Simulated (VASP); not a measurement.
Consider the following.

```
MnSb
1.0
    4.71968     0.00000     0.00000
   -2.35984     4.08736     0.00000
    0.00000     0.00000     5.58704
Mn Sb
2 2
Direct
  0.33333   0.66667   0.93753
  0.66667   0.33333   0.43753
  0.33333   0.66667   0.43747
  0.66667   0.33333   0.93747
```
Starting moments (μB, in the order of the record's atoms Mn Mn Sb Sb): 4.1 4.1 -0.2 -0.2.

All values below come from r2SCAN meta-GGA, VASP's PBE PAW potentials (set 64) (plane waves; VASP). Run with 400 eV cut-off, 9×9×6 Γ-centred mesh, tetrahedra with Blöchl corrections, potentials Mn_pv Sb.

The cores are frozen, which limits the accuracy of field gradients.

**Question.** Give the principal components of the electric field gradient (V/Å²) and the asymmetry η at each nucleus.

**Answer.** 
```json
[
 {"atom": "Mn1", "Vxx": "-0.3", "Vyy": "-0.3", "Vzz": "0.6", "η": "0.02"},
 {"atom": "Mn2", "Vxx": "-0.3", "Vyy": "-0.3", "Vzz": "0.6", "η": "0.02"},
 {"atom": "Sb3", "Vxx": "-44.1", "Vyy": "-44.1", "Vzz": "88.1", "η": "0.00"},
 {"atom": "Sb4", "Vxx": "-44.1", "Vyy": "-44.1", "Vzz": "88.1", "η": "0.00"}
]
```

The structure was generated: MnSb was put into the wurtzite type (P6_3mc), which need not be its known phase. It was relaxed first, which changed the volume by -19 %. The relaxed cell has space group P6_3/mmc, with Mn and Sb in flat honeycomb layers, so it is no longer wurtzite. A threefold axis runs through each nucleus and requires η = 0: the 0.02 at Mn is numerical noise on a small gradient.
